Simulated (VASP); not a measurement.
# TiAs (F-43m) in VASP: relaxation of cell and atoms with HSE06

Aim: the relaxation of cell and atoms of TiAs with HSE06.

Program: VASP 6.6.1. These are calculated values, not measurements. Logs are shortened: lines on timing, memory, paths and dates and some standing lists are left out, and cuts for length are marked.

### 1 The cell of the first run

Symmetry: F-43m, No. 216, cubic system. Conventional cell: a = 5.763 Å, b = 5.763 Å, c = 5.763 Å, α = 90.00°, β = 90.00°, γ = 90.00°. Within 3.3 Å of Ti (site symmetry -43m) lie 4 As at 2.50 Å. As (site symmetry -43m) has 4 Ti at 2.50 Å within 3.3 Å.

### 2 Relaxation of cell and atoms, HSE06

Contents of POSCAR:

```
TiAs
1.0
    0.0000000000      2.8815700000      2.8815700000
    2.8815700000      0.0000000000      2.8815700000
    2.8815700000      2.8815700000      0.0000000000
Ti As
1 1
Direct
    0.0000000000      0.0000000000      0.0000000000
    0.7500000000      0.7500000000      0.7500000000
```

Contents of INCAR.step1:

```
SYSTEM = TiAs
ALGO = Normal ; EDIFF = 1E-5
EDIFFG = -0.005 ; ENCUT = 500
GGA = PE ; GGA_COMPAT = .False.
IBRION = 2 ; ISIF = 3
ISMEAR = -1 ; LASPH = .True.
LCHARG = .False. ; LREAL = .False.
LWAVE = .True. ; NBANDS = 16
NELM = 120 ; NELMIN = 4
NSW = 100 ; PREC = Accurate
SIGMA = 0.05
```

Contents of INCAR.step2:

```
SYSTEM = TiAs
ALGO = Normal ; EDIFF = 1E-7
EDIFFG = -0.01 ; ENCUT = 500
GGA = PE ; GGA_COMPAT = .False.
HFSCREEN = 0.2079 ; IBRION = 2
ISIF = 3 ; ISMEAR = -1
ISTART = 1 ; LASPH = .True.
LCHARG = .False. ; LHFCALC = .True.
LREAL = .False. ; LWAVE = .False.
NELM = 120 ; NELMIN = 4
NSW = 60 ; PREC = Accurate
PRECFOCK = Normal ; SIGMA = 0.05
```

Contents of KPOINTS:

```
k-points
0
Gamma
  4 4 4
  0 0 0
```

Potentials or basis: VASP PAW PBE potentials, release 64 (Ti_sv, As).

Command:

```sh
$ cat potpaw_PBE.64/Ti_sv/POTCAR potpaw_PBE.64/As/POTCAR > POTCAR
$ cp INCAR.step1 INCAR
$ mpirun -np 1 vasp_std > vasp.out
$ cp INCAR.step2 INCAR
$ mpirun -np 1 vasp_std > vasp.out
```

OUTCAR:

```text
SYSTEM = TiAs
   EDIFF = 1E-7
   EDIFFG = -0.01
   ENCUT = 500
   GGA = PE
   HFSCREEN = 0.2079
   IBRION = 2
   ISIF = 3
   ISMEAR = -1
   ISTART = 1
   LASPH = .True.
   LHFCALC = .True.
   LREAL = .False.
   NELM = 120
   NELMIN = 4
   NSW = 60
   PREC = Accurate
   PRECFOCK = Normal

 ion  position               nearest neighbor table
   1  0.000  0.000  0.000-   2 2.50   2 2.50   2 2.50   2 2.50
   2  0.750  0.750  0.750-   1 2.50   1 2.50   1 2.50   1 2.50

  LATTYP: Found a face centered cubic cell.
 ALAT       =     5.7631400000

  Lattice vectors:

 A1 = (   0.0000000000,   2.8815700000,   2.8815700000)
 A2 = (   2.8815700000,   0.0000000000,   2.8815700000)
 A3 = (   2.8815700000,   2.8815700000,   0.0000000000)

Analysis of symmetry for initial positions (statically):
=====================================================================
 Subroutine PRICEL returns:
 Original cell was already a primitive cell.

 Routine SETGRP: Setting up the symmetry group for a
 face centered cubic supercell.

 Subroutine GETGRP returns: Found 24 space group operations
 (whereof 24 operations were pure point group operations)
 out of a pool of 48 trial point group operations.

The static configuration has the point symmetry T_d .

Analysis of symmetry for dynamics (positions and initial velocities):
=====================================================================
 Subroutine PRICEL returns:
 Original cell was already a primitive cell.

 Routine SETGRP: Setting up the symmetry group for a
 face centered cubic supercell.

 Subroutine GETGRP returns: Found 24 space group operations
 (whereof 24 operations were pure point group operations)
 out of a pool of 48 trial point group operations.

The dynamic configuration has the point symmetry T_d .

 Subroutine INISYM returns: Found 24 space group operations
 (whereof 24 operations are pure point group operations),
 and found     1 'primitive' translations

----------------------------------------------------------------------------------------

                                     Primitive cell

  volume of cell :      47.8539

  direct lattice vectors                    reciprocal lattice vectors
     0.000000000  2.881570000  2.881570000    -0.173516521  0.173516521  0.173516521
     2.881570000  0.000000000  2.881570000     0.173516521 -0.173516521  0.173516521
     2.881570000  2.881570000  0.000000000     0.173516521  0.173516521 -0.173516521

  length of vectors
     4.075155375  4.075155375  4.075155375     0.300539429  0.300539429  0.300539429

  position of ions in fractional coordinates (direct lattice)
     0.000000000  0.000000000  0.000000000
     0.750000000  0.750000000  0.750000000

  ion indices of the primitive-cell ions
   primitive index   ion index
                 1           1
                 2           2

----------------------------------------------------------------------------------------

 KPOINTS: k-points

Automatic generation of k-mesh.
 Grid dimensions read from file:
 generate k-points for:    4    4    4

 Generating k-lattice:

  Cartesian coordinates                     Fractional coordinates (reciprocal lattice)
    -0.043379130  0.043379130  0.043379130     0.250000000  0.000000000  0.000000000
     0.043379130 -0.043379130  0.043379130     0.000000000  0.250000000  0.000000000
     0.043379130  0.043379130 -0.043379130     0.000000000  0.000000000  0.250000000

  Length of vectors
     0.075134857  0.075134857  0.075134857

  Shift w.r.t. Gamma in fractional coordinates (k-lattice)
     0.000000000  0.000000000  0.000000000

 Subroutine IBZKPT returns following result:
 ===========================================

 Found      8 irreducible k-points:

 Following reciprocal coordinates:
            Coordinates               Weight
  0.000000  0.000000  0.000000      1.000000
  0.250000  0.000000  0.000000      8.000000
  0.500000  0.000000  0.000000      4.000000
  0.250000  0.250000  0.000000      6.000000
  0.500000  0.250000  0.000000     24.000000
 -0.250000  0.250000  0.000000     12.000000
  0.500000  0.500000  0.000000      3.000000
 -0.250000  0.500000  0.250000      6.000000
   k-points           NKPTS =      8   k-points in BZ     NKDIM =     64   number of bands    NBANDS=     12
   number of dos      NEDOS =    301   number of ions     NIONS =      2
   total plane-waves  NPLWV =  27000
   dimension x,y,z NGX =    30 NGY =   30 NGZ =   30
   dimension x,y,z NGXF=    60 NGYF=   60 NGZF=   60
   ions per type =               1   1
   NGX,Y,Z   is equivalent  to a cutoff of  12.24, 12.24, 12.24 a.u.
   NGXF,Y,Z  is equivalent  to a cutoff of  24.48, 24.48, 24.48 a.u.
 SYSTEM =  TiAs
   PREC   = accura    normal or accurate (medium, high low for compatibility)
   ISTART =      1    job   : 0-new  1-cont  2-samecut
   ICHARG =      0    charge: 1-file 2-atom 10-const
   ISPIN  =      1    spin polarized calculation?
   LNONCOLLINEAR =      F non collinear calculations
   LSORBIT =      F    spin-orbit coupling
   LASPH  =      T    aspherical Exc in radial PAW
   ENCUT  =  500.0 eV  36.75 Ry    6.06 a.u.   7.43  7.43  7.43*2*pi/ulx,y,z
   NELM   =    120;   NELMIN=  4; NELMDL=  0     # of ELM steps
   EDIFF  = 0.1E-06   stopping-criterion for ELM
   LREAL  =      F    real-space projection
   EDIFFG = -.1E-01   stopping-criterion for IOM
   NSW    =     60    number of steps for IOM
   IBRION =      2    ionic relax: 0-MD 1-quasi-New 2-CG
   NFREE  =      1    steps in history (QN), initial steepest desc. (CG)
   ISIF   =      3    stress and relaxation
   ISYM   =      3    0-nonsym 1-usesym 2-fastsym
   POTIM  = 0.5000    time-step for ionic-motion
   TEBEG  =    0.0;   TEEND  =   0.0 temperature during run
   PSTRESS=    0.0 pullay stress
   NELECT =      17.0000    total number of electrons
   NUPDOWN=      -1.0000    fix difference up-down
   EMIN   =  10.00;   EMAX   =-10.00  energy-range for DOS
   EFERMI =   0.00;   METHOD = LEGACY
   ISMEAR =    -1;   SIGMA  =   0.05  broadening in eV -4-tet -1-fermi 0-gaus
   EFERMI_NEDOS =   21; number of points for ismear=-14 and -15
   IALGO  =     38    algorithm
   IMIX   =      1    mixing-type and parameters
     AMIX     =   0.40;   BMIX     =  1.00
     AMIX_MAG =   1.60;   BMIX_MAG =  1.00
  volume/ion in A,a.u.               =      23.93       161.47
  Fermi-wavevector in a.u.,A,eV,Ry     =   1.159450  2.191042 18.290638  1.344324
  Thomas-Fermi vector in A             =   2.296042
   LORBIT       =      0    0 simple, 1 ext, 2 COOP (PROOUT), +10 PAW based schemes
   GGA     = PE    functional components
   LHFCALC =     T    Hartree Fock is set to
   PRECFOCK=normal    Normal, Fast or Accurate (Low or Medium for compatibility)
   ENCUT4O =  -1.0   cutoff for four orbital integrals eV
   NKREDX  =     1    reduce k-point grid by
   NKREDY  =     1    reduce k-point grid by
   NKREDZ  =     1    reduce k-point grid by
   AEXX    =    0.2500 exact exchange contribution
   HFSCREEN=    0.2079 screening length (either q_TF or 0.3 A-1)
   HFSCREENC=   0.2079 screening length for correlation (either q_TF or 0.3 A-1)
   ENCUTFOCK=  -1.0 apply spherical cutoff to Coloumb kernel
   IVDW    =     0    specifies the selected vdW correction
   LEPSILON=     F    determine dielectric tensor
   LRPA    =     F    only Hartree local field effects (RPA)
 conjugate gradient relaxation of ions
 non-spin polarized calculation
  energy-cutoff  :      500.00
  volume of cell :       47.85
 maximum number of plane-waves:      1243
 NGX is ok and might be reduce to    30
  NGX = 24; NGY = 24; NGZ = 24

--------------------------------------- Ionic step        1  -------------------------------------------

 number of electron      16.9999992 magnetization

 Free energy of the ion-electron system (eV)
  ---------------------------------------------------
  ext. energy  EPLUGINS =         0.00000000
  ---------------------------------------------------
  free energy    TOTEN  =       -15.80840313 eV

  energy without entropy =      -15.79846140  energy(sigma->0) =      -15.80343227

------------------------ aborting loop because EDIFF is reached ----------------------------------------

  FORCE on cell =-STRESS in cart. coord.  units (eV):
  Direction    XX          YY          ZZ          XY          YZ          ZX
  --------------------------------------------------------------------------------------
  -------------------------------------------------------------------------------------
  Total       -0.5614012     -0.5614012     -0.5614012      0.0000000      0.0000000      0.0000000
  in kB      -18.7960418    -18.7960418    -18.7960418      0.0000000      0.0000000      0.0000000
  external PRESSURE =     -18.7960418 kB  Pullay stress =       0.0000000 kB
[... 57 lines left out ...]
  energy  without entropy=      -15.8002143926  energy(sigma->0) =      -15.80569533

--------------------------------------- Ionic step        3  -------------------------------------------

 number of electron      16.9999994 magnetization

 Free energy of the ion-electron system (eV)
  ---------------------------------------------------
  ext. energy  EPLUGINS =         0.00000000
  ---------------------------------------------------
  free energy    TOTEN  =       -15.81498639 eV

  energy without entropy =      -15.80450643  energy(sigma->0) =      -15.80974641

 E-fermi :   4.8355     XC(G=0):  -8.0124

 val. band max:        4.6957097719   @ k =   0.5000   0.2500   0.0000
 cond. band min:       4.9700525703   @ k =   0.2500   0.2500   0.0000
 fundamental gap:      0.2743427984
 Fermi energy:         4.8354965589

 k-point     1 :       0.0000    0.0000    0.0000
  band No.  band energies     occupation
      1     -57.8466      2.00000
      2     -32.4485      2.00000
      3     -32.4485      2.00000
      4     -32.4485      2.00000
      5      -8.2844      2.00000
      6       1.5697      2.00000
      7       1.5697      2.00000
      8       1.5697      2.00000
      9       5.9467      0.00000
     10       5.9467      0.00000
     11       8.1457      0.00000
     12      10.1247      0.00000
[... 132 lines left out ...]
  FREE ENERGIE OF THE ION-ELECTRON SYSTEM (eV)
  ---------------------------------------------------
  free  energy   TOTEN  =       -15.8149863940 eV

  energy  without entropy=      -15.8045064346  energy(sigma->0) =      -15.80974641

 reached required accuracy - stopping structural energy minimisation
```

Run time: 57 min. Hardware: 1 thread of Oxide Virtual Turin-like, shared host; peak memory 0.25 GiB.

Results:

```yaml
Free_energy: -15.8150 eV
Relaxed_volume: 23.38 Å³/atom
Relaxed_cell: a = 4.044 Å, b = 4.044 Å, c = 4.044 Å, α = 60.00°, β = 60.00°, γ = 60.00°
Space_group_after_relaxing_to_0.1_Å: F-43m (No. 216)
Energy_gained_by_relaxing: 3.3 meV/atom
Ionic_steps: 3
Pressure_after_relaxing: 0.0 GPa
Band_gap_on_the_k_mesh: zero (an odd number of electrons rules out a gap without spin polarisation)
```

The path:
| step | energy change (eV) | largest force (eV/Å) | pressure (GPa) | volume (Å³) |
| --- | --- | --- | --- | --- |
| 1 | 0.0000 | 0.0000 | -1.88 | 47.85 |
| 2 | -0.0028 | 0.0000 | 1.52 | 45.94 |
| 3 | -0.0066 | 0.0000 | 0.04 | 46.75 |

Final structure:
```
CELL_PARAMETERS angstrom
0.00000 2.85929 2.85929
2.85929 0.00000 2.85929
2.85929 2.85929 0.00000
ATOMIC_POSITIONS crystal
Ti 0.00000 0.00000 0.00000
As 0.75000 0.75000 0.75000
```

Levels at points of the mesh, in eV from the Fermi level:
```
           k point  band 6  band 7  band 8  band 9  band 10  band 11
(0.00, 0.00, 0.00)   -3.27   -3.27   -3.27    1.11     1.11     3.31
(0.50, 0.00, 0.00)   -5.04   -2.89   -2.89    0.88     1.21     1.21
(0.50, 0.50, 0.00)   -5.02   -2.47   -2.47   -0.85     1.47     1.50
```

Caveat: the k points lie up to 0.48 Å⁻¹ apart in the final cell, too coarse for converged energies and pressures of a metal; the PAW data sets were made with another functional, which shifts forces and pressure a little; an odd number of electrons without spin polarisation forces a metal; a magnetic or distorted state may lie lower.

The gap in the log of VASP goes by the Fermi energy; the results here count the filled bands.